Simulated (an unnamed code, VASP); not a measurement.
# Cross-check of Ge37H28 (Ge wire along [100], 37 atoms a period, H-terminated) between VASP and the unnamed code

Wanted: the spread between two codes on one cell, functional and k mesh. The cell is taken from a series of runs on this material, whose earlier steps may have relaxed, scaled, displaced or heated it; both programs get it as it stands.

Main program and level: unnamed code; plane waves, with VASP 6.6.1 beside it; PBE.

### Step 1. The starting structure

The cell holds 65 atoms: 37 Ge and 28 H. Cell: a = 20.121 Å, b = 20.121 Å, c = 5.795 Å, α = 90.0°, β = 90.0°, γ = 90.0°. Vacuum lies along a and b. The structure's axis is c.

### Step 2. The unnamed code: single point, PBE

The unnamed code runs on its PAW soft_1 files.

With cell and atoms fixed, the geometry can't cause a difference; cores, projectors, grids and the points listed under the comparison can.

Contents of input.yaml:

```yaml
crystal:
  lattice:
    - [20.121, 0.0, 0.0]
    - [0.0, 20.121, 0.0]
    - [0.0, 0.0, 5.7950342357]
  atoms:
    - { symbol: Ge, position: [0.287379188, 0.287379188, 0.991388308] }
    - { symbol: Ge, position: [0.286649826, 0.571613913, 0.002963987] }
    - { symbol: Ge, position: [0.428915246, 0.428915246, 0.998339911] }
    - { symbol: Ge, position: [0.428402629, 0.713366716, 0.002963987] }
    - { symbol: Ge, position: [0.571613913, 0.286649826, 0.002963987] }
    - { symbol: Ge, position: [0.571101296, 0.571101296, 0.998339911] }
    - { symbol: Ge, position: [0.713366716, 0.428402629, 0.002963987] }
    - { symbol: Ge, position: [0.712637354, 0.712637354, 0.991388308] }
    - { symbol: H, position: [0.17143593, 0.456341606, 0.098999082] }
    - { symbol: H, position: [0.456341606, 0.17143593, 0.098999082] }
    - { symbol: H, position: [0.543674936, 0.828580611, 0.098999082] }
    - { symbol: H, position: [0.828580611, 0.543674936, 0.098999082] }
    - { symbol: H, position: [0.242217291, 0.242217291, 0.142430154] }
    - { symbol: H, position: [0.757799251, 0.757799251, 0.142430154] }
    - { symbol: Ge, position: [0.217335226, 0.500008271, 0.25] }
    - { symbol: Ge, position: [0.357903086, 0.357903086, 0.245369483] }
    - { symbol: Ge, position: [0.357903086, 0.642113456, 0.254630517] }
    - { symbol: Ge, position: [0.500008271, 0.217335226, 0.25] }
    - { symbol: Ge, position: [0.500008271, 0.500008271, 0.25] }
    - { symbol: Ge, position: [0.500008271, 0.782681316, 0.25] }
    - { symbol: Ge, position: [0.642113456, 0.357903086, 0.254630517] }
    - { symbol: Ge, position: [0.642113456, 0.642113456, 0.245369483] }
    - { symbol: Ge, position: [0.782681316, 0.500008271, 0.25] }
    - { symbol: H, position: [0.242217291, 0.757799251, 0.357569846] }
    - { symbol: H, position: [0.757799251, 0.242217291, 0.357569846] }
    - { symbol: H, position: [0.17143593, 0.543674936, 0.401000918] }
    - { symbol: H, position: [0.456341606, 0.828580611, 0.401000918] }
    - { symbol: H, position: [0.543674936, 0.17143593, 0.401000918] }
    - { symbol: H, position: [0.828580611, 0.456341606, 0.401000918] }
    - { symbol: Ge, position: [0.286649826, 0.428402629, 0.497036013] }
    - { symbol: Ge, position: [0.287379188, 0.712637354, 0.508611692] }
    - { symbol: Ge, position: [0.428402629, 0.286649826, 0.497036013] }
    - { symbol: Ge, position: [0.428915246, 0.571101296, 0.501660089] }
    - { symbol: Ge, position: [0.571101296, 0.428915246, 0.501660089] }
    - { symbol: Ge, position: [0.571613913, 0.713366716, 0.497036013] }
    - { symbol: Ge, position: [0.712637354, 0.287379188, 0.508611692] }
    - { symbol: Ge, position: [0.713366716, 0.571613913, 0.497036013] }
    - { symbol: H, position: [0.188548692, 0.299015469, 0.545907468] }
    - { symbol: H, position: [0.15806075, 0.614611454, 0.664900294] }
    - { symbol: H, position: [0.299015469, 0.188548692, 0.545907468] }
    - { symbol: H, position: [0.385405088, 0.841955792, 0.664900294] }
    - { symbol: H, position: [0.614611454, 0.15806075, 0.664900294] }
    - { symbol: H, position: [0.701001073, 0.81146785, 0.545907468] }
    - { symbol: H, position: [0.841955792, 0.385405088, 0.664900294] }
    - { symbol: H, position: [0.81146785, 0.701001073, 0.545907468] }
    - { symbol: Ge, position: [0.217507419, 0.350045837, 0.719531974] }
    - { symbol: Ge, position: [0.217507419, 0.649970705, 0.780468026] }
    - { symbol: Ge, position: [0.350045837, 0.217507419, 0.719531974] }
    - { symbol: Ge, position: [0.35700422, 0.500008271, 0.75] }
    - { symbol: Ge, position: [0.350045837, 0.782509123, 0.780468026] }
    - { symbol: Ge, position: [0.500008271, 0.35700422, 0.75] }
    - { symbol: Ge, position: [0.500008271, 0.643012322, 0.75] }
    - { symbol: Ge, position: [0.649970705, 0.217507419, 0.780468026] }
    - { symbol: Ge, position: [0.643012322, 0.500008271, 0.75] }
    - { symbol: Ge, position: [0.649970705, 0.782509123, 0.719531974] }
    - { symbol: Ge, position: [0.782509123, 0.350045837, 0.780468026] }
    - { symbol: Ge, position: [0.782509123, 0.649970705, 0.719531974] }
    - { symbol: H, position: [0.15806075, 0.385405088, 0.835099706] }
    - { symbol: H, position: [0.188548692, 0.701001073, 0.954092532] }
    - { symbol: H, position: [0.299015469, 0.81146785, 0.954092532] }
    - { symbol: H, position: [0.385405088, 0.15806075, 0.835099706] }
    - { symbol: H, position: [0.614611454, 0.841955792, 0.835099706] }
    - { symbol: H, position: [0.701001073, 0.188548692, 0.954092532] }
    - { symbol: H, position: [0.81146785, 0.299015469, 0.954092532] }
    - { symbol: H, position: [0.841955792, 0.614611454, 0.835099706] }
kpoints:
  mp_grid: { grid: [1, 1, 14] }
  band_path: { path: ["Γ", Z], npoints: 90 }
scf:
  occupations: { method: fermi_dirac, width: 0.05 }
hamiltonian:
  xc: pbe
  pseudopotentials: { kind: paw, paw: { folder: soft_1 } }
output:
  dos: { e_range: [-5, 4] }
  write_potential: true
  write_density: true
  volumetric_format: npy
```

Started as:

```sh
> dft run input.yaml --threads 8 --pin off --max-ram 16384MiB --backend cpu --events-out ev --progress --plain --runs-dir out
```

Numbers of over 12 decimals in the logs are rounded to 6 here.

Log:

```text
Engine: dft, aarch64-unknown-linux-gnu
Pseudopotentials: kind: paw
Pseudopotential: Ge, paw, valence charge 14, recommended cutoff 420 eV (normal), soft_1/Ge.paw
Pseudopotential: H, paw, valence charge 1, recommended cutoff 420 eV (normal), soft_1/H.paw
Functional definition: PBE
  parameter kappa = 0.804
  parameter beta = 0.066725
  exchange = pbe_x(kappa = kappa, mu = beta*pi^2/3)
  correlation = pbe_c(beta = beta)
Crystal: 65 atoms, lattice volume = 2346.147 Å³
Basis set: ecut = 420 eV, 45899 PW (Γ)
Bands: 338, of which v1, the nominal top of the filled ones, is band 273 counted from 1 (272 counted from 0)
Symmetry: 8 space group operations
Space group: P-42m (ITA 111), of the structure as read, at distance tolerance 1.3e-4 Å
k-points: 8 of 14
Non-local potential: Ge, projectors of the file, l = 0: 2, l = 1: 2, l = 2: 3, l = 3: 1
Non-local potential: H, projectors of the file, l = 0: 2, l = 1: 1
PAW form: soft (Blöchl's): semilocal exchange-correlation on the pseudo side does not see the compensation charge
PAW one-centre angular grid: Ge, 590 points (default); XC on 64 Gauss nodes
PAW one-centre angular grid: H, 110 points (default); XC on 64 Gauss nodes
Initial density: superposition of atomic densities (neutral atoms: chi_scale 0, normalization atom)
Initial wavefunctions: pseudopotential atomic-orbital guess
Functional: x = pbe(κ = 0.804, μ = 0.219515), c = pbe(β = 0.066725)
SCF iter   1: F=—  HF=-159359.556903 eV  |F-HF|=—  |Δ(HF+E_count)|=         —  Δρ=3.71e-2  dr2=2.70e1  ethr=3.10e-3  ⟨swp⟩=6.0  Hψ=10167  notcnv=0  defer=164
preconditioner: auto → Resta (q_TF=auto, 2.140 Å⁻¹)  ε∞=1.7  [insulator: Δε(μ)=1.828 eV  Ē_g=21.869 eV  σ=0.050 eV  W_gap=1.00  n_scr=362 (ndim 8)  ℏωp=17.9 eV  f_vac=0.486  D(μ)=0.00/eV (n_scr^D=0)  ε∞_Penn≈1.7  vacuum switching on, ρ_ref=3.5e-2 e/Å³]
SCF iter   2: F=—  HF=-159354.110364 eV  |F-HF|=—  |Δ(HF+E_count)|=    5.45e0  Δρ=1.67e-2  dr2=7.19e0  ethr=3.10e-3  ⟨swp⟩=2.9  Hψ=3644  notcnv=0  defer=437
SCF iter   3: F=—  HF=-159355.733222 eV  |F-HF|=—  |Δ(HF+E_count)|=    1.62e0  Δρ=8.26e-3  dr2=2.37e1  ethr=1.32e-3  ⟨swp⟩=3.4  Hψ=4739  notcnv=0  defer=438  recentre
SCF iter   4: F=—  HF=-159352.600900 eV  |F-HF|=—  |Δ(HF+E_count)|=    3.13e0  Δρ=2.11e-3  dr2=2.06e-1  ethr=1.32e-3  ⟨swp⟩=3.0  Hψ=3463  notcnv=0  defer=405
SCF iter   5: F=—  HF=-159352.599215 eV  |F-HF|=—  |Δ(HF+E_count)|=   1.69e-3  Δρ=1.06e-3  dr2=1.45e-2  ethr=3.77e-5  ⟨swp⟩=2.0  Hψ=3565  notcnv=0  defer=414
SCF iter   6: F=—  HF=-159352.605944 eV  |F-HF|=—  |Δ(HF+E_count)|=   6.73e-3  Δρ=2.66e-4  dr2=1.72e-3  ethr=2.66e-6  ⟨swp⟩=2.0  Hψ=4467  notcnv=0  defer=414
SCF iter   7: F=—  HF=-159352.606444 eV  |F-HF|=—  |Δ(HF+E_count)|=   5.00e-4  Δρ=6.34e-5  dr2=8.98e-5  ethr=3.16e-7  ⟨swp⟩=2.0  Hψ=4462  notcnv=0  defer=414
SCF iter   8: F=—  HF=-159352.606577 eV  |F-HF|=—  |Δ(HF+E_count)|=   1.33e-4  Δρ=2.41e-5  dr2=1.27e-5  ethr=1.64e-8  ⟨swp⟩=2.0  Hψ=4463  notcnv=0  defer=414
SCF iter   9: F=—  HF=-159352.606589 eV  |F-HF|=—  |Δ(HF+E_count)|=   1.21e-5  Δρ=7.24e-6  dr2=2.85e-6  ethr=2.32e-9  ⟨swp⟩=2.0  Hψ=4321  notcnv=0  defer=414
SCF iter  10: F=—  HF=-159352.606589 eV  |F-HF|=—  |Δ(HF+E_count)|=   1.48e-7  Δρ=2.15e-6  dr2=1.37e-7  ethr=5.22e-10  ⟨swp⟩=2.0  Hψ=4463  notcnv=0  defer=414
SCF iter  11: F=-159352.606589 eV  HF=-159352.606589 eV  |F-HF|=7.25e-9  |Δ(HF+E_count)|=   2.71e-8  Δρ=8.32e-7  dr2=1.07e-8  ethr=1.83e-11  ⟨swp⟩=13.0  Hψ=11364  notcnv=0
SCF 1 converged in 11 iterations: F = -159352.606589 eV  dr2 = 1.07e-8
  greatest PAW one-centre occupation: 0.998 electrons in one spin orbital (limit 2), on the Ge atom at site 55 (counted from 0), in its partial waves of l = 2
NSCF: frozen V_eff on 91 k-points
[...]
k-point 2: bands = [... 269 lower, -0.7935, -0.4807, -0.4807, -0.4577, 1.7538, 1.9750, 1.9750, 2.0365, ... 61 higher]
  k-point 7: bands = [... 269 lower, -1.0930, -1.0930, -1.0012, -0.9959, 1.4946, 1.6106, 1.6106, 1.7305, ... 61 higher]
```

Elapsed: 38 min, on 8 threads of Arm Neoverse V1, shared host; peak memory 14 GiB.

In the SCF lines HF is the Harris–Foulkes energy and dr2 the Hartree energy of the density residual, in eV; the loop may stop once dr2 is under the threshold and the program's other checks hold. Hψ counts applications of the Hamiltonian.

### Step 3. VASP: single point, PBE

The same cell, functional, mesh and smearing now go to VASP, with its own data sets.

Lines of VASP's logs that name or quote its potential files are left out.

Contents of INCAR:

```
SYSTEM = Ge37H28
PREC = Accurate
ENCUT = 410
EDIFF = 1E-06
NELM = 120
ISMEAR = -1
SIGMA = 0.05
LREAL = Auto
ALGO = Normal
GGA = PE
NBANDS = 318
LORBIT = 11
LWAVE = .FALSE.
LCHARG = .FALSE.
ISIF = 2
LASPH = .TRUE.
GGA_COMPAT = .FALSE.
EFERMI = MIDGAP
```

Contents of POSCAR:

```
Ge37H28
1.0
   20.1210000000      0.0000000000      0.0000000000
    0.0000000000     20.1210000000      0.0000000000
    0.0000000000      0.0000000000      5.7950342357
Ge H
37 28
Direct
    0.2873791880      0.2873791880      0.9913883080
    0.2866498260      0.5716139130      0.0029639870
    0.4289152460      0.4289152460      0.9983399110
    0.4284026290      0.7133667160      0.0029639870
    0.5716139130      0.2866498260      0.0029639870
    0.5711012960      0.5711012960      0.9983399110
    0.7133667160      0.4284026290      0.0029639870
    0.7126373540      0.7126373540      0.9913883080
    0.2173352260      0.5000082710      0.2500000000
    0.3579030860      0.3579030860      0.2453694830
    0.3579030860      0.6421134560      0.2546305170
    0.5000082710      0.2173352260      0.2500000000
    0.5000082710      0.5000082710      0.2500000000
    0.5000082710      0.7826813160      0.2500000000
    0.6421134560      0.3579030860      0.2546305170
    0.6421134560      0.6421134560      0.2453694830
    0.7826813160      0.5000082710      0.2500000000
    0.2866498260      0.4284026290      0.4970360130
    0.2873791880      0.7126373540      0.5086116920
    0.4284026290      0.2866498260      0.4970360130
    0.4289152460      0.5711012960      0.5016600890
    0.5711012960      0.4289152460      0.5016600890
    0.5716139130      0.7133667160      0.4970360130
    0.7126373540      0.2873791880      0.5086116920
    0.7133667160      0.5716139130      0.4970360130
    0.2175074190      0.3500458370      0.7195319740
    0.2175074190      0.6499707050      0.7804680260
    0.3500458370      0.2175074190      0.7195319740
    0.3570042200      0.5000082710      0.7500000000
    0.3500458370      0.7825091230      0.7804680260
    0.5000082710      0.3570042200      0.7500000000
    0.5000082710      0.6430123220      0.7500000000
    0.6499707050      0.2175074190      0.7804680260
    0.6430123220      0.5000082710      0.7500000000
    0.6499707050      0.7825091230      0.7195319740
    0.7825091230      0.3500458370      0.7804680260
    0.7825091230      0.6499707050      0.7195319740
    0.1714359300      0.4563416060      0.0989990820
    0.4563416060      0.1714359300      0.0989990820
    0.5436749360      0.8285806110      0.0989990820
    0.8285806110      0.5436749360      0.0989990820
    0.2422172910      0.2422172910      0.1424301540
    0.7577992510      0.7577992510      0.1424301540
    0.2422172910      0.7577992510      0.3575698460
    0.7577992510      0.2422172910      0.3575698460
    0.1714359300      0.5436749360      0.4010009180
    0.4563416060      0.8285806110      0.4010009180
    0.5436749360      0.1714359300      0.4010009180
    0.8285806110      0.4563416060      0.4010009180
    0.1885486920      0.2990154690      0.5459074680
    0.1580607500      0.6146114540      0.6649002940
    0.2990154690      0.1885486920      0.5459074680
    0.3854050880      0.8419557920      0.6649002940
    0.6146114540      0.1580607500      0.6649002940
    0.7010010730      0.8114678500      0.5459074680
    0.8419557920      0.3854050880      0.6649002940
    0.8114678500      0.7010010730      0.5459074680
    0.1580607500      0.3854050880      0.8350997060
    0.1885486920      0.7010010730      0.9540925320
    0.2990154690      0.8114678500      0.9540925320
    0.3854050880      0.1580607500      0.8350997060
    0.6146114540      0.8419557920      0.8350997060
    0.7010010730      0.1885486920      0.9540925320
    0.8114678500      0.2990154690      0.9540925320
    0.8419557920      0.6146114540      0.8350997060
```

Contents of KPOINTS:

```
Automatic mesh
0
Gamma
1 1 14
0 0 0
```

The projector-augmented-wave data sets are Ge_d and H (PBE family, release 64).

Started as:

```sh
> export OMP_NUM_THREADS=3
> mpirun -np 1 vasp_std
```

Log:

```text
[banner, memory and clock lines left out]
running    1 mpi-ranks, on    1 nodes
[...]
Offloading initialized ...    1 GPUs detected
[...]
LDA part: xc-table for (Slater+PW92), standard interpolation
 POSCAR, INCAR and KPOINTS ok, starting setup
[...]
entering main loop
       N       E                     dE             d eps       ncg     rms          rms(c)
DAV:   1     0.686623061741E+04    0.68662E+04   -0.22702E+05  5552   0.276E+03
DAV:   2     0.122071573593E+04   -0.56455E+04   -0.55032E+04  6256   0.675E+02
DAV:   3    -0.114833105216E+03   -0.13355E+04   -0.12837E+04  6600   0.238E+02
DAV:   4    -0.257366259344E+03   -0.14253E+03   -0.14107E+03  5992   0.861E+01
[...]
DAV:  24    -0.255534180708E+03   -0.16419E-04   -0.20850E-06  3716   0.150E-02    0.669E-04
DAV:  25    -0.255534182965E+03   -0.22572E-05   -0.10599E-06  3450   0.745E-03    0.552E-04
DAV:  26    -0.255534183277E+03   -0.31132E-06   -0.50380E-07  3402   0.381E-03
   1 F= -.25553418E+03 E0= -.25553418E+03  d E =-.851883E-08
```

Parts of OUTCAR (step 3):

```text
  Total       -3.8748606     -3.8748606     -3.8237211      0.0000000     -0.0000000      0.0000000
  in kB       -2.6461322     -2.6461322     -2.6112092      0.0000000     -0.0000000      0.0000000
  external PRESSURE =      -2.6344912 kB  Pullay stress =       0.0000000 kB

 POSITION                                       TOTAL-FORCE (eV/Angst)
 -----------------------------------------------------------------------------------
      5.78236      5.78236      5.74513        -0.008128     -0.008128      0.016609
      5.76768     11.50144      0.01718        -0.002944      0.002217      0.002499
      8.63020      8.63020      5.78541         0.000429      0.000429     -0.004130
      8.61989     14.35365      0.01718        -0.002217      0.002944      0.002499
     11.50144      5.76768      0.01718         0.002217     -0.002944      0.002499
     11.49113     11.49113      5.78541        -0.000429     -0.000429     -0.004130
     14.35365      8.61989      0.01718         0.002944     -0.002217      0.002499
     14.33898     14.33898      5.74513         0.008128      0.008128      0.016609
      4.37300     10.06067      1.44876        -0.023714     -0.000000      0.000000
      7.20137      7.20137      1.42192         0.001321      0.001321      0.003530
      7.20137     12.91996      1.47559         0.001321     -0.001321     -0.003530
     10.06067      4.37300      1.44876        -0.000000     -0.023714      0.000000
     10.06067     10.06067      1.44876        -0.000000     -0.000000      0.000000
     10.06067     15.74833      1.44876        -0.000000      0.023714      0.000000
[...]
-----------------------------------------------------------------------------------
    total drift:                               -0.000033     -0.000033      0.000004

  FREE ENERGIE OF THE ION-ELECTRON SYSTEM (eV)
  ---------------------------------------------------
  free  energy   TOTEN  =      -255.5341832768 eV

  energy  without entropy=     -255.5341832683  energy(sigma->0) =     -255.53418327

[... 2 further parts left out ...]
```

The gap is read on the k-mesh alone, so it is an upper bound where the band edges lie off the mesh.

### Step 4. Comparison

Known differences besides the potentials themselves: the cutoff is 420 eV in the unnamed code and 410 eV in VASP (PREC = Accurate, projectors in real space). Total energies have different zeros and are not compared.

Compared:

| quantity | unnamed code | VASP | difference |
| --- | --- | --- | --- |
| gap on the k mesh (eV) | 1.845 | 1.848 | -0.004 |

A gap on the mesh is an upper bound, since the band edges may lie between its points.

### Step 5. Summary of results

```
difference in gap on the k mesh (single point, PBE) : -0.0038 eV
```

The difference in gap on the k mesh is -0.0038 eV (single point, PBE), within the 0.08 eV picked in this series as the mark of a large difference. Such differences can come from data sets, numerical settings and the points named under the comparisons, not from the functional's error against experiment.

[Lines on the potential files, build, host, timing and source positions are cut from VASP's logs without a mark.]

[Logs are printed without paths, hosts, clocks, repeated set-up lines and the standing remarks that a program may print on its own settings, such as how far it seeks lower states.]

[Hosts, paths, dates, database ids (printed as entryN), source tags and the programs' standing remarks are cut or masked in the printed files.]

[VASP runs that did not converge can be left out without a line of their own.]
